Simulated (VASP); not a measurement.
OSZICAR of a VASP run on V3Si (space group Pm-3n):

### OSZICAR
```
       N       E                     dE             d eps       ncg     rms          rms(c)
DAV:   1     0.994015766936E+03    0.99402E+03   -0.37922E+04  2416   0.118E+03
DAV:   2    -0.206772025894E+02   -0.10147E+04   -0.98170E+03  2304   0.478E+02
DAV:   3    -0.785431897679E+02   -0.57866E+02   -0.55591E+02  2812   0.122E+02
DAV:   4    -0.800705036548E+02   -0.15273E+01   -0.15129E+01  2768   0.181E+01
DAV:   5    -0.800952644705E+02   -0.24761E-01   -0.24724E-01  2696   0.243E+00    0.600E+01
DAV:   6    -0.733194854233E+02    0.67758E+01   -0.70015E+01  2581   0.449E+01    0.115E+01
DAV:   7    -0.736224856858E+02   -0.30300E+00   -0.35950E+00  2617   0.989E+00    0.102E+01
DAV:   8    -0.736141604248E+02    0.83253E-02   -0.15316E-01  2748   0.171E+00    0.450E+00
DAV:   9    -0.735847188391E+02    0.29442E-01   -0.85880E-02  2570   0.115E+00    0.802E-01
DAV:  10    -0.735847448942E+02   -0.26055E-04   -0.78271E-03  2831   0.468E-01    0.326E-01
DAV:  11    -0.735848678861E+02   -0.12299E-03   -0.71429E-04  2837   0.147E-01    0.168E-01
DAV:  12    -0.735849202563E+02   -0.52370E-04   -0.96240E-05  2829   0.526E-02    0.571E-02
DAV:  13    -0.735849239746E+02   -0.37183E-05   -0.25742E-05  2444   0.216E-02    0.208E-02
DAV:  14    -0.735849221004E+02    0.18742E-05   -0.37447E-06  2235   0.108E-02    0.647E-03
DAV:  15    -0.735849213782E+02    0.72218E-06   -0.36936E-07  1466   0.414E-03
   1 F= -.73584921E+02 E0= -.73409056E+02  d E =-.351731E+00  mag=     0.0006
```

Task: Which electronic solver shows in the log?

Result: It is blocked Davidson (ALGO = Normal, or the opening steps of other solvers). The INCAR had ALGO = Normal.

Task: How was spin treated?

Result: Collinear spin (ISPIN = 2): the summary line carries one mag value, 0.00 μB in the cell.

Task: Can the final energy be trusted as converged?

Result: Self-consistency was reached. It stopped with EDIFF = 1E-6, NELM = 100 (PBEsol GGA, plane waves, VASP's PBE PAW potentials (set 64)).  The run has a spin-polarised start.

The structure comes from a computed database's V3Si entry; how it stands against other phases isn't given here. The cell was not relaxed at this level. The run is one of a series of settings (GGA = PS against the base run), some of them coarse on purpose.
